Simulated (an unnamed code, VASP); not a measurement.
# Ta2NF2 in two plane-wave programs

Aim: how closely do two programs agree when they are given the same cell, functional and k mesh? Of the first pair: The structure shown is the start of the unnamed-code relaxation below; VASP solves that cell, so the two are compared at the walk's first step.

Calculated with the unnamed code; plane waves, with VASP 6.6.1 beside it; PBEsol.

## Step 1: Set-up

The cell holds 5 atoms: 1 N, 2 Ta and 2 F. Its edges and angles: a = 3.100 Å, b = 3.100 Å, c = 33.200 Å, α = 90.0°, β = 90.0°, γ = 120.0°. Vacuum lies along c. The height across the vacuum is the one that the program set for its solve, not the one typed.

## Step 2: unnamed code: relaxation, PBEsol

The unnamed code runs on its default PAW (the set named soft_2) files.

The two programs are compared at the cell with which this relaxation starts, whose forces are those of its first step.

input.yaml

```yaml
crystal:
  lattice:
    - [3.1, 0.0, 0.0]
    - [-1.55, 2.68468, 0.0]
    - [0.0, 0.0, 20.0]
  atoms:
    - { symbol: "N", position: [0.0, 0.0, 0.5] }
    - { symbol: Ta, position: [0.333333, 0.666667, 0.56] }
    - { symbol: Ta, position: [0.666667, 0.333333, 0.44] }
    - { symbol: F, position: [0.666667, 0.333333, 0.6175] }
    - { symbol: F, position: [0.333333, 0.666667, 0.3825] }
  periodic: [true, true, false]
kpoints:
  mp_grid: { grid: [9, 9, 1] }
hamiltonian:
  xc: pbesol
scf:
  occupations: { method: gaussian, width: 0.1 }
output:
  forces: true
  stress: true
  eigenvalues: true
relax:
  adjacent_minimum: "off"
  f_tol: 0.05
  max_steps: 80
  cell: { stress_2d_tol: 0.02 }
```

The run is started by

```sh
> dft run input.yaml --threads 8 --pin off --max-ram 14336MiB --backend cpu --events-out ev --progress --plain --runs-dir out
```

Numbers of over 12 decimals in the logs are rounded to 6 here.

What it wrote:

```text
Warning: crystal.periodic: the lattice vector that does not repeat stood 0.000° off the slab's normal, 20.000 Å along it as the deck builds it. The run solves the slab on a vector along the normal, 33.200 Å long, with every atom where it was (on the deck's vector they left 15.30 Å outside them, and the widest stretch free of ions among them is 1.20 Å). A fractional position that the run reports is one of the run's ce [...]
[...]
basis re-selected at this cell: Δ(F+E_penalty+E_count) = -4.444e-2 eV, ΔP = +0.968 N/m vs the last step (what re-selecting the basis moved, of the pressure what is left beyond the Pulay correction that the steps carried, after the strain that the cell walked since its last selection, with what the two solves' SCF thresholds leave and, on support functions, any second-order correction that the steps lacked; it is no m [...]
Crystal: 5 atoms, lattice volume = 305.720 Å³
Basis set: ecut = 420 eV, 6087 PW (Γ), exchange–correlation on 48×48×450 points (8 copies of the dense FFT grid, shifted against one another)
iter 1 solved again at ethr=1.83e-6 eV; its pass at ethr=3.10e-3 eV (dr2=8.25e-4 eV) is discarded
SCF iter   1: F=—  HF=-21594.745727 eV  |F-HF|=—  |Δ(HF+E_count)|=         —  Δρ=4.66e-4  dr2=7.52e-4  ethr=1.83e-6  ⟨swp⟩=4.6  Hψ=2792  notcnv=0
preconditioner: auto → LDOS  [insulator: Δε(μ)=0.137 eV  Ē_g=9.424 eV  σ=0.100 eV  W_gap=0.65  n_scr=20 (ndim 8)  ℏωp=10.6 eV  f_vac=0.786  D(μ)=1.90/eV (n_scr^D=10)  ε∞_Penn≈2.3  β→1.0]
SCF iter   2: F=—  HF=-21594.745552 eV  |F-HF|=—  |Δ(HF+E_count)|=   1.75e-4  Δρ=1.91e-4  dr2=6.29e-5  ethr=1.67e-6  ⟨swp⟩=2.9  Hψ=586  notcnv=0
SCF iter   3: F=—  HF=-21594.745411 eV  |F-HF|=—  |Δ(HF+E_count)|=   1.41e-4  Δρ=8.15e-5  dr2=1.17e-5  ethr=1.40e-7  ⟨swp⟩=3.8  Hψ=791  notcnv=0
SCF iter   4: F=—  HF=-21594.745410 eV  |F-HF|=—  |Δ(HF+E_count)|=   6.30e-7  Δρ=1.34e-5  dr2=5.32e-7  ethr=2.60e-8  ⟨swp⟩=3.2  Hψ=666  notcnv=0
SCF iter   5: F=-21594.745410 eV  HF=-21594.745410 eV  |F-HF|=8.19e-8  |Δ(HF+E_count)|=   1.83e-8  Δρ=2.71e-6  dr2=1.59e-8  ethr=1.11e-9  ⟨swp⟩=13.4  Hψ=2167  notcnv=0
SCF 10 converged in 5 iterations: F = -21594.745410 eV  dr2 = 1.59e-8
relax step  10: F+E_penalty+E_count = -21594.74541023 eV  Δ(F+E_penalty+E_count) = -4.637e-4 eV  max|allowed force component| = 5.094e-3 eV/Å  Δτ_max = 0.0070 Å  P = +0.138 N/m  Ω = 305.720 Å³  energy of the carried Pulay correction = -1.544e-3 eV  fix = [c, alpha, beta]  reactions: c +0.000 N/m  (5 SCF iters, dr2 threshold 5.00e-7 eV, accepted)
[...]
relax step  11: F+E_penalty+E_count = -21594.74516978 eV  Δ(F+E_penalty+E_count) = +2.404e-4 eV  max|allowed force component| = 2.866e-4 eV/Å  Δτ_max = 0.0015 Å  P = +0.002 N/m  Ω = 306.073 Å³  energy of the carried Pulay correction = -1.835e-3 eV  fix = [c, alpha, beta]  reactions: c +0.000 N/m  (4 SCF iters, dr2 threshold 2.21e-8 eV, accepted)
[...]
relax step  12: F+E_penalty+E_count = -21594.74687734 eV  Δ(F+E_penalty+E_count) = -1.708e-3 eV  max|allowed force component| = 3.795e-4 eV/Å  Δτ_max = 0.0000 Å  P = +0.015 N/m  Ω = 306.073 Å³  fix = [c, alpha, beta]  reactions: c +0.000 N/m  stress off target by 1.54e-2 N/m on what of the cell is left free  SCF on the basis re-selected at this cell (its energy is not comparable with the rows above)  (6 SCF iters)
basis re-selected at this cell: Δ(F+E_penalty+E_count) = -1.708e-3 eV, ΔP = +0.013 N/m vs the last step (what re-selecting the basis moved, of the pressure what is left beyond the Pulay correction that the steps carried, after the strain that the cell walked since its last selection, with what the two solves' SCF thresholds leave and, on support functions, any second-order correction that the steps lacked; it is no m [...]
SCF converged after 6 iterations
Free energy (F): -21594.746877 eV
Harris-Foulkes:  -21594.746877 eV  (|F-HF|=1.09e-8)
Internal energy: -21594.737420 eV  (E = F + TS)
E sigma→0 (E₀):  -21594.742149 eV
Entropy (-TS):   -0.009457 eV (-1.891 meV/atom)
Fermi energy:    -3.477924 eV
--- Per-component energies (eV) ---
  E_band       = -1157.673886
  E_kinetic    = 1283.662402
  E_local      = -131917.411343  (includes V_loc(G=0)·N_el)
  E_nonlocal   = 229.698127
  E_hartree    = 65158.581985
  E_xc         = -652.009684
  E_vxc        = -688.104912  (∫ρ·V_xc dr)
  E_paw        = -17056.070289  (= ΣΔE_a)
  E_vpaw       = -382.686686  (= ΣTr[D̂ρ^β])
  E_aug_tail   = 0.004449  (compensation charges beyond the density's cutoff)
  E_ewald      = 61358.266657
  E_core_change = 0.540277  (= ΣΔE_core)
  E_smearing   = -0.009457  (= −TS)
  E_closure    = -0.000000  (closes the sum)
  Σ components = -21594.746877   (vs F -21594.746877, Δ=0.00e0)
--- Forces (eV/Å), atoms counted from 1 ---
  atom   1  N      0.00000000     0.00000000     0.00000000
  atom   2  Ta     0.00000000     0.00000000    -0.00037953
  atom   3  Ta    -0.00000000    -0.00000000     0.00037953
  atom   4  F     -0.00000000    -0.00000000     0.00006809
  atom   5  F      0.00000000     0.00000000    -0.00006809
  max |Σ_I F_I| component: 1.62e-17 eV/Å
--- 2D stress c σ (N/m, compression-positive) ---
        0.015444       0.000000      -0.000000
        0.000000       0.015444      -0.000000
       -0.000000      -0.000000       0.000000
  P = ½ c Tr σ = 0.0154 N/m
--- Band table (eV; the first three rows and the last of 12) ---
  k-point 0: bands = ["-72.8084", "-72.6665", "-39.9199", "-39.3508", "-39.3508", "-39.0963", "-39.0963", "-38.9801", "-29.7468", "-29.6775", "-21.3370", "-13.4663", "-12.4394", "-12.4394", "-11.4870", "-11.3335", "-11.3335", "-10.1832", "-10.1832", "-10.0358", "-6.0061", "-6.0061", "-4.1584", "-3.6471", "-2.3300", "-1.8508", "-1.8508", "-1.2491"]
  k-point 1: bands = ["-72.8022", "-72.6679", "-39.9081", "-39.4449", "-39.3792", "-39.1325", "-39.0914", "-38.9526", "-29.7204", "-29.6664", "-21.2775", "-13.2523", "-12.5529", "-12.3205", "-11.5322", "-11.3420", "-11.3371", "-10.4462", "-10.2830", "-9.9895", "-6.2798", "-5.7529", "-3.8967", "-3.0875", "-2.6442", "-2.4579", "-1.8598", "-1.1167"]
  k-point 2: bands = ["-72.7852", "-72.6723", "-39.8952", "-39.6360", "-39.4439", "-39.2018", "-39.0858", "-38.9294", "-29.6626", "-29.6399", "-21.1242", "-12.9264", "-12.4349", "-12.0485", "-11.8632", "-11.6137", "-11.3817", "-10.4938", "-10.4483", "-10.0131", "-6.7522", "-5.0748", "-3.9633", "-2.7955", "-2.3269", "-1.8738", "-1.7138", "-0.5714"]
  k-point 11: bands = ["-72.7138", "-72.7138", "-39.8660", "-39.8361", "-39.8361", "-39.2437", "-39.0376", "-39.0376", "-29.5677", "-29.5677", "-20.7371", "-12.2552", "-12.2552", "-12.1598", "-12.1081", "-11.4665", "-11.4665", "-10.7218", "-10.7218", "-10.1668", "-5.1728", "-5.1728", "-5.0929", "-1.4003", "-1.4003", "-1.1124", "-0.1630", "-0.1630"]
--- Relaxed structure (10 steps of the walk, 9 accepted, 2 SCFs on fresh bases) ---
  F+E_penalty+E_count = -21594.74687734 eV   max|allowed force component| = 3.795e-4 eV/Å   (the final SCF, on the basis selected at the relaxed cell)
  cell:  # Å, volume = 306.0728 Å³
    - [3.262706, 0.0, 0]
    - [-1.631353, 2.825587, 0]
    - [0, 0, 33.2]
  atoms:
    - { symbol: N, position: [0, 0, 0.301205] }
    - { symbol: Ta, position: [0.333333, 0.666667, 0.330933] }
    - { symbol: Ta, position: [0.666667, 0.333333, 0.271477] }
    - { symbol: F, position: [0.666667, 0.333333, 0.370377] }
    - { symbol: F, position: [0.333333, 0.666667, 0.232032] }
```

It took 15 s on 8 threads of Arm Neoverse V2, shared host; peak memory 0.85 GiB.

## Step 3: VASP: single point, PBEsol, start cell, pair 1

The same cell, functional, mesh and smearing now go to VASP, with its own data sets.

Lines of VASP's logs that name or quote its potential files are left out.

INCAR

```
SYSTEM = Ta2NF2
PREC = Accurate
ENCUT = 520
EDIFF = 1E-06
NELM = 120
ISMEAR = 0
SIGMA = 0.1
LREAL = .FALSE.
ALGO = Normal
GGA = PS
NBANDS = 26
LASPH = .TRUE.
LORBIT = 11
LWAVE = .FALSE.
LCHARG = .FALSE.
ISIF = 2
LDIPOL = .TRUE.
IDIPOL = 3
DIPOL = 0.5 0.5 0.301
LVHAR = .TRUE.
GGA_COMPAT = .FALSE.
NELMDL = -8
KPAR = 2
```

POSCAR

```
Ta2NF2
1.0
    3.1000010000      0.0000000000      0.0000000000
   -1.5500000000      2.6846790000      0.0000000000
    0.0000000000      0.0000000000     33.2000000000
N Ta F
1 2 2
Direct
    0.0000000000      0.0000000000      0.3012048193
    0.3333332258      0.6666666667      0.3373493976
    0.6666664516      0.3333333333      0.2650602410
    0.6666664516      0.3333333333      0.3719879518
    0.3333332258      0.6666666667      0.2304216867
```

KPOINTS

```
Automatic mesh
0
Gamma
9 9 1
0 0 0
```

The projector-augmented-wave data sets are N, Ta_pv and F (PBE family, release 64).

The run is started by

```sh
> mpirun -np 2 vasp_std
```

What it wrote:

```text
[banner, memory and clock lines left out]
running    2 mpi-ranks, on    1 nodes
 distrk:  each k-point on    1 cores,    2 groups
 distr:  one band on    1 cores,    1 groups

 POSCAR found type information on POSCAR N TaF
 POSCAR found :  3 types and       5 ions
|                                                                             |
|               ----> ADVICE to this user running VASP <----                  |
|                                                                             |
|     You enforced a specific xc type in the INCAR file but a different       |
|     [... a line on the potential file left out ...]
|     I HOPE YOU KNOW WHAT YOU ARE DOING!                                     |
|                                                                             |

 LDA part: xc-table for (Slater+PW92), standard interpolation
 POSCAR, INCAR and KPOINTS ok, starting setup
 FFT: planning ... GRIDC
 FFT: planning ... GRID_SOFT
 FFT: planning ... GRID
 WAVECAR not read
 entering main loop
       N       E                     dE             d eps       ncg     rms          rms(c)
DAV:   1     0.398921025484E+03    0.39892E+03   -0.20619E+04   760   0.125E+03
DAV:   2    -0.379614718718E+01   -0.40272E+03   -0.39626E+03   804   0.332E+02
DAV:   3    -0.482635565734E+02   -0.44467E+02   -0.44098E+02   792   0.111E+02
DAV:   4    -0.493638792664E+02   -0.11003E+01   -0.10838E+01   838   0.182E+01
DAV:   5    -0.493915326455E+02   -0.27653E-01   -0.25632E-01   800   0.244E+00
DAV:   6    -0.493927902986E+02   -0.12577E-02   -0.12388E-02   840   0.425E-01
DAV:   7    -0.493928420039E+02   -0.51705E-04   -0.51626E-04   808   0.786E-02
DAV:   8    -0.493928451668E+02   -0.31629E-05   -0.31572E-05   776   0.156E-02    0.334E+01
DAV:   9    -0.444340524141E+02    0.49588E+01   -0.34494E+01   804   0.355E+01    0.154E+01
DAV:  10    -0.442719621332E+02    0.16209E+00   -0.21000E+00   744   0.842E+00    0.677E+00
DAV:  11    -0.442174568297E+02    0.54505E-01   -0.23007E-01   808   0.299E+00    0.646E-01
DAV:  12    -0.442111216254E+02    0.63352E-02   -0.68272E-02   782   0.112E+00    0.266E-01
DAV:  13    -0.442100047975E+02    0.11168E-02   -0.11635E-02   814   0.583E-01    0.144E-01
DAV:  14    -0.442090047309E+02    0.10001E-02   -0.29267E-03   862   0.288E-01    0.553E-02
[...]
DAV:  18    -0.442107521226E+02   -0.23867E-03   -0.62154E-05   800   0.284E-02    0.887E-03
DAV:  19    -0.442108932930E+02   -0.14117E-03   -0.25715E-05   676   0.216E-02    0.526E-03
DAV:  20    -0.442109382770E+02   -0.44984E-04   -0.47264E-06   638   0.700E-03    0.243E-03
DAV:  21    -0.442110014864E+02   -0.63209E-04   -0.10824E-05   552   0.669E-03    0.172E-03
DAV:  22    -0.442110090108E+02   -0.75244E-05   -0.10805E-06   516   0.279E-03    0.107E-03
DAV:  23    -0.442110162732E+02   -0.72624E-05   -0.50118E-07   486   0.218E-03    0.267E-04
DAV:  24    -0.442110186486E+02   -0.23754E-05   -0.15169E-07   456   0.133E-03    0.183E-04
DAV:  25    -0.442110192098E+02   -0.56121E-06   -0.11088E-08   348   0.420E-04
   1 F= -.44211019E+02 E0= -.44200612E+02  d E =-.208140E-01
```

OUTCAR, selected parts (step 3):

```text
ion  position               nearest neighbor table
   1  0.000  0.000  0.301-   2 2.15   3 2.15   2 2.15   3 2.15   3 2.15   2 2.15
   2  0.333  0.667  0.337-   4 2.13   4 2.13   4 2.13   1 2.15   1 2.15   1 2.15   3 2.99   3 2.99
                             3 2.99
   3  0.667  0.333  0.265-   5 2.13   5 2.13   5 2.13   1 2.15   1 2.15   1 2.15   2 2.99   2 2.99
                             2 2.99
   4  0.667  0.333  0.372-   2 2.13   2 2.13   2 2.13
   5  0.333  0.667  0.230-   3 2.13   3 2.13   3 2.13

  LATTYP: Found a hexagonal cell.
 ALAT       =     3.1000010000
 C/A-ratio  =    10.7096739646

 Subroutine GETGRP returns: Found 12 space group operations
 (whereof  6 operations were pure point group operations)

The static configuration has the point symmetry C_3v.
 The point group associated with its full space group is D_3d.

 Found     12 irreducible k-points:

   k-points           NKPTS =     12   k-points in BZ     NKDIM =     12   number of bands    NBANDS=     26

   dimension x,y,z NGX =    24 NGY =   24 NGZ =  250
   dimension x,y,z NGXF=    48 NGYF=   48 NGZF=  500

   ENCUT  =  520.0 eV  38.22 Ry    6.18 a.u.   5.76  5.76 61.73*2*pi/ulx,y,z

   NELECT =      41.0000    total number of electrons

 k-points in reciprocal lattice and weights: Automatic mesh
   0.00000000  0.00000000  0.00000000       0.012
   0.11111111  0.00000000  0.00000000       0.074
   0.22222222 -0.00000000  0.00000000       0.074
   0.33333333  0.00000000  0.00000000       0.074
   0.44444444 -0.00000000  0.00000000       0.074
   0.11111111  0.11111111  0.00000000       0.074
   0.22222222  0.11111111  0.00000000       0.148
   0.33333333  0.11111111  0.00000000       0.148
   0.44444444  0.11111111  0.00000000       0.074
   0.22222222  0.22222222  0.00000000       0.074
   0.33333333  0.22222222  0.00000000       0.148
   0.33333333  0.33333333  0.00000000       0.025

 dipolmoment           0.000000      0.000000     -0.000005 electrons x Angstroem

 average (electrostatic) potential at core
       1 -71.8068       2 -44.7160       3 -44.7160       4 -84.4763       5 -84.4762

 E-fermi :  -0.2959

 k-point     1 :       0.0000    0.0000    0.0000
  band No.  band energies     occupation
    ...
     19      -2.2735      2.00000
     20      -2.2735      2.00000
     21      -1.9983      2.00000
     22      -0.6993      2.00000
     23      -0.4510      1.97169
     24       0.2521      0.00000
     25       0.2521      0.00000
     26       0.8192      0.00000

 k-point     2 :       0.1111    0.0000    0.0000
  band No.  band energies     occupation
    ...
     18      -6.9562      2.00000
     19      -2.7181      2.00000
     20      -1.9453      2.00000
     21      -1.8550      2.00000
     22      -0.4186      1.91717
     23      -0.1897      0.13317
     24       0.3030      0.00000
     25       0.4515      0.00000
     26       0.4740      0.00000

 k-point     3 :       0.2222   -0.0000    0.0000
  band No.  band energies     occupation
    ...
     18      -7.1422      2.00000
     19      -3.5963      2.00000
     20      -1.3706      2.00000
     21      -1.0802      2.00000
     22      -0.2954      0.99425
     23       0.1633      0.00000
     24       0.6600      0.00000
     25       0.9673      0.00000
     26       1.3993      0.00000

  Total        4.1153548      4.1153529      3.5856400      0.0000008     -0.0000000      0.0000000
  in kB       23.8630296     23.8630186     20.7914597      0.0000044     -0.0000000      0.0000000
  external PRESSURE =      22.8391693 kB  Pullay stress =       0.0000000 kB

  energy-cutoff  :      520.00
  volume of cell :      276.31
      direct lattice vectors                 reciprocal lattice vectors
     3.100001000  0.000000000  0.000000000     0.322580541  0.186241945  0.000000000
    -1.550000000  2.684679000  0.000000000     0.000000000  0.372484010  0.000000000
     0.000000000  0.000000000 33.200000000     0.000000000  0.000000000  0.030120482

 POSITION                                       TOTAL-FORCE (eV/Angst)
 -----------------------------------------------------------------------------------
      0.00000      0.00000     10.00000        -0.000000      0.000000      0.000000
     -0.00000      1.78979     11.20000        -0.000000      0.000000     -3.852176
      1.55000      0.89489      8.80000         0.000000     -0.000000      3.852176
      1.55000      0.89489     12.35000         0.000000      0.000000      2.755075
     -0.00000      1.78979      7.65000        -0.000000      0.000000     -2.755075
 -----------------------------------------------------------------------------------
    total drift:                                0.001960      0.000000     -0.000371

  FREE ENERGIE OF THE ION-ELECTRON SYSTEM (eV)
  ---------------------------------------------------
  free  energy   TOTEN  =       -44.2110192098 eV

  energy  without entropy=      -44.1902051808  energy(sigma->0) =      -44.20061220

 vacuum level on the upper side and lower side of the slab         2.160         2.160

 total charge
# of ion       s       p       d       tot
------------------------------------------
    1        1.224   2.538   0.000   3.762
    2        0.260   6.185   2.546   8.991
    3        0.260   6.185   2.546   8.991
    4        1.743   4.370   0.000   6.112
    5        1.743   4.370   0.000   6.112
--------------------------------------------------
tot          5.229  23.648   5.091  33.968

[... 3 further parts left out ...]
```

The run ends at a pressure of 2.28 GPa, with forces up to 3.9 eV/Å.

## Step 4: Comparison

Known differences besides the potentials themselves: the unnamed code cuts the interaction across the vacuum, VASP repeats the sheet with a dipole correction (LDIPOL); the data sets hold 45 valence electrons in the unnamed code (on its default PAW (the set named soft_2) files) and 41 in VASP; the unnamed code makes its cores anew for this functional, VASP keeps those of its PBE data sets; the unnamed code takes its cutoff from its data sets, VASP runs at 520 eV. Total energies have different zeros and are not compared.

Forces (eV/Å; atoms numbered as in POSCAR):

```tsv
atom	unnamed code x, y, z	VASP x, y, z
N1	0.000, 0.000, 0.000	0.000, 0.000, 0.000
Ta2	0.000, 0.000, -3.872	0.000, 0.000, -3.852
Ta3	0.000, 0.000, 3.872	0.000, 0.000, 3.852
F4	0.000, 0.000, 2.706	0.000, 0.000, 2.755
F5	0.000, 0.000, -2.706	0.000, 0.000, -2.755
```

The forces differ by 19 meV/Å r.m.s., which is 1.1 % of the r.m.s. force of 1.729 eV/Å (both taken over all components). Where the cell holds vacuum, a pressure given here is an average over it and none of the material.

## Step 5: unnamed code: relaxation, PBEsol

This run makes the geometry at which the two programs are then compared.

The structure compared here is the end of the unnamed-code relaxation.

This is the run of step 2 again, met here at its other cell.

(Part 1 of 2 ends here.)

[Lines on the potential files, build, host, timing and source positions are cut from VASP's logs without a mark.]

[Logs are printed without paths, hosts, clocks, repeated set-up lines and the standing remarks that a program may print on its own settings, such as how far it seeks lower states.]

[Hosts, paths, dates, database ids (printed as entryN), source tags and the programs' standing remarks are cut or masked in the printed files.]

[VASP runs that did not converge can be left out without a line of their own.]
